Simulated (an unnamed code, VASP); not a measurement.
# Cross-check of AlGaN2 between VASP and the unnamed code

Wanted: the spread between two codes on one cell, functional and k mesh. Of the first pair: The structure shown is the start of the unnamed-code relaxation below; VASP solves that cell, so the two are compared at the walk's first step.

Program: the unnamed code. Level of theory: plane waves, with VASP 6.6.1 beside it; LDA. Results are calculated unless marked as measured.

## (1) Set-up

The cell holds 16 atoms: 4 Al, 8 N and 4 Ga. Cell: a = 3.113 Å, b = 3.113 Å, c = 17.903 Å, α = 90.0°, β = 90.0°, γ = 90.0°. It derives from AlN and GaN. As first built, before any earlier steps moved the atoms or strained the cell (in the runner's words): kind superlattice; a AlN; b GaN; planes_each 8; in_plane_lattice_ang 4.4027; series ['offset AlN GaN', 4.4027, 'in-plane lattice (Å)']. The structure's axis is c.

Structure file:

```cif
data_structure
_symmetry_space_group_name_H-M 'P 1'
_symmetry_Int_Tables_number 1
_cell_length_a 3.1132
_cell_length_b 3.1132
_cell_length_c 17.9029
_cell_angle_alpha 90.000
_cell_angle_beta 90.000
_cell_angle_gamma 90.000
_cell_volume 173.52
loop_
_atom_site_label
_atom_site_type_symbol
_atom_site_fract_x
_atom_site_fract_y
_atom_site_fract_z
_atom_site_occupancy
Al1 Al 0.00000 0.00000 0.00000 1
Al2 Al 0.50000 0.50000 0.12092 1
Al3 Al 0.00000 0.00000 0.24185 1
Al4 Al 0.50000 0.50000 0.36277 1
N5 N 0.50000 0.00000 0.06046 1
N6 N 0.00000 0.50000 0.18139 1
N7 N 0.50000 0.00000 0.30231 1
N8 N 0.00000 0.50000 0.42323 1
N9 N 0.50000 0.00000 0.54823 1
N10 N 0.00000 0.50000 0.67731 1
N11 N 0.50000 0.00000 0.80639 1
N12 N 0.00000 0.50000 0.93546 1
Ga13 Ga 0.00000 0.00000 0.48369 1
Ga14 Ga 0.50000 0.50000 0.61277 1
Ga15 Ga 0.00000 0.00000 0.74185 1
Ga16 Ga 0.50000 0.50000 0.87092 1
```

## (2) the unnamed code: relaxation, LDA

The unnamed code runs on its default PAW (the set named soft_2) files.

The two programs are compared at the cell with which this relaxation starts, whose forces are those of its first step.

Input file input.yaml:

```yaml
crystal:
  lattice:
    - [3.1132077646, 0.0, 0.0]
    - [0.0, 3.1132077646, 0.0]
    - [0.0, 0.0, 17.9028921738]
  atoms:
    - { symbol: Al, position: [0.0, 0.0, 0.0] }
    - { symbol: "N", position: [0.5, 0.0, 0.0604617148] }
    - { symbol: Al, position: [0.5, 0.5, 0.1209234296] }
    - { symbol: "N", position: [0.0, 0.5, 0.1813851444] }
    - { symbol: Al, position: [0.0, 0.0, 0.2418468592] }
    - { symbol: "N", position: [0.5, 0.0, 0.302308574] }
    - { symbol: Al, position: [0.5, 0.5, 0.3627702888] }
    - { symbol: "N", position: [0.0, 0.5, 0.4232320036] }
    - { symbol: Ga, position: [0.0, 0.0, 0.4836937184] }
    - { symbol: "N", position: [0.5, 0.0, 0.5482320036] }
    - { symbol: Ga, position: [0.5, 0.5, 0.6127702888] }
    - { symbol: "N", position: [0.0, 0.5, 0.677308574] }
    - { symbol: Ga, position: [0.0, 0.0, 0.7418468592] }
    - { symbol: "N", position: [0.5, 0.0, 0.8063851444] }
    - { symbol: Ga, position: [0.5, 0.5, 0.8709234296] }
    - { symbol: "N", position: [0.0, 0.5, 0.9354617148] }
kpoints:
  mp_grid: { grid: [8, 8, 2] }
scf:
  occupations: { method: fermi_dirac, width: 0.02 }
  n_extra_bands: 16
hamiltonian:
  xc: lda
  pseudopotentials: { kind: paw }
output:
  forces: true
relax:
  f_tol: 0.03
  max_steps: 40
  cell: { fix: [a, b, angles] }
```

On the command line:

```bash
> dft run input.yaml --threads 3 --pin off --max-ram 8192MiB --backend cpu --events-out ev --progress --plain --runs-dir out
```

Numbers of over 12 decimals in the logs are rounded to 6 here.

What it wrote:

```text
scf.n_extra_bands = 16 over 52 filled bands (N_el = 104.0): the run solves 68 bands
Engine: dft, x86_64-unknown-linux-gnu
Pseudopotentials: kind: paw
Pseudopotential: Al, paw, valence charge 3, recommended cutoff 420 eV (normal), Al.paw
Pseudopotential: N, paw, valence charge 5, recommended cutoff 420 eV (normal), N.paw
Pseudopotential: Ga, paw, valence charge 13, recommended cutoff 420 eV (normal), Ga.paw
Functional definition: SPW92
  exchange = slater_x
  correlation = pw_c
Crystal: 16 atoms, lattice volume = 173.516 Å³
Basis set: ecut = 420 eV, 3435 PW (Γ)
Bands: 68, of which v1, the nominal top of the filled ones, is band 52 counted from 1 (51 counted from 0)
Symmetry: 4 space group operations
Space group: Pmm2 (ITA 25), of the structure as read, at distance tolerance 5.6e-5 Å
k-points: 50 of 128
Non-local potential: Al, projectors of the file, l = 0: 2, l = 1: 2, l = 2: 1
Non-local potential: N, projectors of the file, l = 0: 2, l = 1: 2, l = 2: 1
Non-local potential: Ga, projectors of the file, l = 0: 2, l = 1: 2, l = 2: 3, l = 3: 1
PAW form: soft (Blöchl's): semilocal exchange-correlation on the pseudo side does not see the compensation charge
PAW frozen core: Al, regenerated for the run's functional, and the local potential with it (the file was generated under x = pbe(κ = 0.804, μ = 0.219515), c = pbe(β = 0.066725))
PAW frozen core: N, regenerated for the run's functional, and the local potential with it (the file was generated under x = pbe(κ = 0.804, μ = 0.219515), c = pbe(β = 0.066725))
PAW frozen core: Ga, regenerated for the run's functional, and the local potential with it (the file was generated under x = pbe(κ = 0.804, μ = 0.219515), c = pbe(β = 0.066725))
PAW one-centre angular grid: Al, 110 points (default); XC on 64 Gauss nodes
PAW one-centre angular grid: N, 110 points (default); XC on 64 Gauss nodes
PAW one-centre angular grid: Ga, 590 points (default); XC on 64 Gauss nodes
Initial density: superposition of atomic densities (neutral atoms: chi_scale 0, normalization atom), corrected by the library's trained network
Initial wavefunctions: pseudopotential atomic-orbital guess
Functional: x = slater, c = lda
SCF iter   1: F=—  HF=-19887.474954 eV  |F-HF|=—  |Δ(HF+E_count)|=         —  Δρ=1.10e-2  dr2=2.81e-1  ethr=1.77e-3  ⟨swp⟩=6.5  Hψ=14198  notcnv=0  defer=151
preconditioner: auto → Resta (q_TF=auto, 2.505 Å⁻¹)  ε∞=4.4  [insulator: Δε(μ)=2.414 eV  Ē_g=15.580 eV  σ=0.020 eV  W_gap=1.00  n_scr=50 (ndim 8)  ℏωp=28.7 eV  f_vac=0.000  D(μ)=0.00/eV (n_scr^D=0)  ε∞_Penn≈4.4]
SCF iter   2: F=—  HF=-19887.413749 eV  |F-HF|=—  |Δ(HF+E_count)|=   6.12e-2  Δρ=4.46e-3  dr2=7.18e-2  ethr=2.70e-4  ⟨swp⟩=2.0  Hψ=4339  notcnv=0  defer=443
SCF iter   3: F=—  HF=-19887.398111 eV  |F-HF|=—  |Δ(HF+E_count)|=   1.56e-2  Δρ=1.35e-3  dr2=1.06e-2  ethr=6.91e-5  ⟨swp⟩=2.1  Hψ=4517  notcnv=0  defer=443
SCF iter   4: F=—  HF=-19887.396148 eV  |F-HF|=—  |Δ(HF+E_count)|=   1.96e-3  Δρ=6.07e-4  dr2=3.17e-3  ethr=1.02e-5  ⟨swp⟩=2.0  Hψ=5761  notcnv=0  defer=443
SCF iter   5: F=—  HF=-19887.395212 eV  |F-HF|=—  |Δ(HF+E_count)|=   9.36e-4  Δρ=3.28e-4  dr2=3.73e-4  ethr=3.05e-6  ⟨swp⟩=2.0  Hψ=5674  notcnv=0  defer=439
SCF iter   6: F=—  HF=-19887.395109 eV  |F-HF|=—  |Δ(HF+E_count)|=   1.03e-4  Δρ=6.61e-5  dr2=1.07e-5  ethr=3.58e-7  ⟨swp⟩=1.3  Hψ=3808  notcnv=0  defer=439
SCF iter   7: F=—  HF=-19887.395136 eV  |F-HF|=—  |Δ(HF+E_count)|=   2.72e-5  Δρ=1.70e-5  dr2=3.78e-7  ethr=1.03e-8  ⟨swp⟩=2.0  Hψ=5650  notcnv=0  defer=439
SCF iter   8: F=—  HF=-19887.395136 eV  |F-HF|=—  |Δ(HF+E_count)|=   3.48e-8  Δρ=9.96e-6  dr2=1.03e-7  ethr=9.62e-11  ⟨swp⟩=4.1  Hψ=11460  notcnv=0
SCF iter   9: F=-19887.395136 eV  HF=-19887.395136 eV  |F-HF|=6.80e-9  |Δ(HF+E_count)|=   1.11e-7  Δρ=2.20e-6  dr2=9.38e-9  ethr=9.62e-11  ⟨swp⟩=4.0  Hψ=11373  notcnv=0
SCF 1 converged in 9 iterations: F = -19887.395136 eV  dr2 = 9.38e-9
  greatest PAW one-centre occupation: 0.996 electrons in one spin orbital (limit 2), on the Ga atom at site 8 (counted from 0), in its partial waves of l = 2
relax step   1: F+E_penalty+E_count = -19887.39513620 eV  Δ(F+E_penalty+E_count) = +0.000e0 eV  max|allowed force component| = 1.180e0 eV/Å  Δτ_max = 0.0000 Å  P = -3.684 GPa  Ω = 173.516 Å³  fix = [a, b, alpha, beta, gamma]  reactions: a -2.940, b -2.521 GPa  (9 SCF iters, dr2 threshold 1.00e-7 eV, accepted)
[...]
relax step   4: F+E_penalty+E_count = -19887.53954663 eV  Δ(F+E_penalty+E_count) = +1.199e-2 eV  max|allowed force component| = 1.367e-2 eV/Å  Δτ_max = 0.0000 Å  P = -0.107 GPa  Ω = 170.333 Å³  fix = [a, b, alpha, beta, gamma]  reactions: a -0.075, b -0.068 GPa  stress off target by 1.78e-1 GPa on what of the cell is left free  SCF on the basis re-selected at this cell (its energy is not comparable with the rows above)  (7 SCF iters)
[...]
relax step   5: F+E_penalty+E_count = -19887.54004869 eV  Δ(F+E_penalty+E_count) = -5.021e-4 eV  max|allowed force component| = 6.647e-4 eV/Å  Δτ_max = 0.0010 Å  P = +0.019 GPa  Ω = 170.230 Å³  energy of the carried Pulay correction = +4.311e-4 eV  fix = [a, b, alpha, beta, gamma]  reactions: a +0.027, b +0.029 GPa  (6 SCF iters, dr2 threshold 7.95e-8 eV, accepted)
[...]
relax step   6: F+E_penalty+E_count = -19887.53965049 eV  Δ(F+E_penalty+E_count) = +3.982e-4 eV  max|allowed force component| = 6.750e-4 eV/Å  Δτ_max = 0.0000 Å  P = +0.017 GPa  Ω = 170.230 Å³  fix = [a, b, alpha, beta, gamma]  reactions: a +0.027, b +0.029 GPa  stress off target by 4.23e-3 GPa on what of the cell is left free  SCF on the basis re-selected at this cell (its energy is not comparable with the rows above)  (8 SCF iters)
basis re-selected at this cell: Δ(F+E_penalty+E_count) = +3.982e-4 eV, ΔP = -0.002 GPa vs the last step (what re-selecting the basis moved, of the pressure what is left beyond the Pulay correction that the steps carried, after the strain that the cell walked since its last selection, with what the two solves' SCF thresholds leave and, on support functions, any second-order correction that the steps lacked; it is no m [...]
SCF converged after 8 iterations
Free energy (F): -19887.539650 eV
Harris-Foulkes:  -19887.539650 eV  (|F-HF|=0.00e0)
Internal energy: -19887.539650 eV  (E = F + TS)
E sigma→0 (E₀):  -19887.539650 eV
Fermi energy:    9.992128 eV
--- Per-component energies (eV) ---
  E_band       = 2.249585
  E_kinetic    = 1629.998110
  E_local      = -18546.024936  (includes V_loc(G=0)·N_el)
  E_nonlocal   = 2141.151359
  E_hartree    = 8804.322667
  E_xc         = -916.075071
  E_vxc        = -970.124410  (∫ρ·V_xc dr)
  E_paw        = -10387.999111  (= ΣΔE_a)
  E_vpaw       = -1861.396263  (= ΣTr[D̂ρ^β])
  E_aug_tail   = 0.000384  (compensation charges beyond the density's cutoff)
  E_ewald      = -2620.690192
  E_core_change = 7.777138  (= ΣΔE_core)
  E_smearing   = -0.000000  (= −TS)
  E_closure    = -0.000000  (closes the sum)
  Σ components = -19887.539650   (vs F -19887.539650, Δ=0.00e0)
--- Forces (eV/Å), atoms counted from 1 ---
  atom   1  Al     0.00000000     0.00000000     0.00017667
  atom   2  N      0.00000000     0.00000000    -0.00067510
  atom   3  Al     0.00000000     0.00000000     0.00030739
  atom   4  N      0.00000000     0.00000000    -0.00027640
  atom   5  Al     0.00000000     0.00000000    -0.00000285
  atom   6  N      0.00000000     0.00000000     0.00031075
  atom   7  Al     0.00000000     0.00000000     0.00010947
  atom   8  N      0.00000000     0.00000000    -0.00053647
  atom   9  Ga     0.00000000     0.00000000     0.00040605
  atom  10  N      0.00000000     0.00000000    -0.00053044
  atom  11  Ga     0.00000000     0.00000000     0.00023820
  atom  12  N      0.00000000     0.00000000    -0.00007110
  atom  13  Ga     0.00000000     0.00000000     0.00027172
  atom  14  N      0.00000000     0.00000000     0.00024953
  atom  15  Ga     0.00000000     0.00000000    -0.00000944
  atom  16  N      0.00000000     0.00000000     0.00003006
  max |Σ_I F_I| component: 1.95e-6 eV/Å
--- Stress (GPa, compression-positive) ---
        0.026643       0.000000       0.000000
        0.000000       0.028560       0.000000
        0.000000       0.000000      -0.004230
  P = ⅓ Tr σ = 0.0170 GPa (0.170 kbar)
--- Relaxed structure (4 steps of the walk, 4 accepted, 2 SCFs on fresh bases) ---
  F+E_penalty+E_count = -19887.53965049 eV   max|allowed force component| = 6.750e-4 eV/Å   (the final SCF, on the basis selected at the relaxed cell)
  cell:  # Å, volume = 170.2301 Å³
    - [3.1132077646, 0.0, 0.0]
    - [0.0, 3.1132077646, 0.0]
    - [0.0, 0.0, 17.563862]
  atoms:
    - { symbol: Al, position: [0.0, 0.0, -0.00299033] }
    - { symbol: N, position: [0.5, 0.0, 0.057704] }
    - { symbol: Al, position: [0.5, 0.5, 0.118526] }
    - { symbol: N, position: [0.0, 0.5, 0.179349] }
    - { symbol: Al, position: [0.0, 0.0, 0.240170] }
    - { symbol: N, position: [0.5, 0.0, 0.300993] }
    - { symbol: Al, position: [0.5, 0.5, 0.361685] }
    - { symbol: N, position: [0.0, 0.5, 0.421784] }
    - { symbol: Ga, position: [0.0, 0.0, 0.486577] }
    - { symbol: N, position: [0.5, 0.0, 0.550920] }
    - { symbol: Ga, position: [0.5, 0.5, 0.615123] }
    - { symbol: N, position: [0.0, 0.5, 0.679346] }
    - { symbol: Ga, position: [0.0, 0.0, 0.743567] }
    - { symbol: N, position: [0.5, 0.0, 0.807773] }
    - { symbol: Ga, position: [0.5, 0.5, 0.872115] }
    - { symbol: N, position: [0.0, 0.5, 0.936911] }
```

Elapsed: 1.7 min, on 3 threads of Intel Xeon at 2.80GHz (Skylake/Cascade Lake), shared host; peak memory 0.79 GiB.

The column dr2 measures how far the density is from self-consistency, as an energy; F and HF (Harris–Foulkes) agree once it is small.

(Continued in part 2 of 2.)

[Lines on the potential files, build, host, timing and source positions are cut from VASP's logs without a mark.]

[Logs are printed without paths, hosts, clocks, repeated set-up lines and the standing remarks that a program may print on its own settings, such as how far it seeks lower states.]

[Hosts, paths, dates, database ids (printed as entryN), source tags and the programs' standing remarks are cut or masked in the printed files.]

[VASP runs that did not converge can be left out without a line of their own.]
